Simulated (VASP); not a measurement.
SnSO, 3 atoms in the cell. The cell holds a slab with vacuum, 3 atoms: a = 3.681 Å, b = 3.681 Å, c = 32.000 Å, α = 90.00°, β = 90.00°, γ = 120.00°. The cell was built by a generator and needn't be a form met in nature. The cell isn't the ideal one: biaxial strain +0.070, atoms relaxed.

```yaml
Program: VASP 6.6.1
Task: relaxation of the atoms
Functional: PBE
Dispersion: D3(BJ)
Potentials_or_basis: VASP PAW PBE potentials, release 64 (Sn_d, O, S)
Cutoff: 520 eV
k_mesh: 9 × 9 × 1
Occupations: gaussian, width 0.02 eV
Spin: no spin polarisation
Dipole_correction: yes
Further_INCAR_settings: ALGO = Normal; EDIFF = 1e-06; IBRION = 2; EDIFFG = -0.01; NSW = 60
```

Potentials or basis: VASP PAW PBE potentials, release 64 (Sn_d, O, S).

Run with:

```console
$ cat potpaw_PBE.64/Sn_d/POTCAR potpaw_PBE.64/O/POTCAR potpaw_PBE.64/S/POTCAR > POTCAR
$ mpirun -np 1 vasp_std > vasp.out
```

Hardware: 1 thread of Intel(R) Xeon(R) Platinum 8488C (Sapphire Rapids) (shared host).

Q: How long does it take, and how much memory?

A: It took 6.8 min on 1 thread of Intel(R) Xeon(R) Platinum 8488C (Sapphire Rapids), with other jobs on the host, peak memory 0.54 GiB. Counts: scf iterations 87, k points 12, ion steps 7.
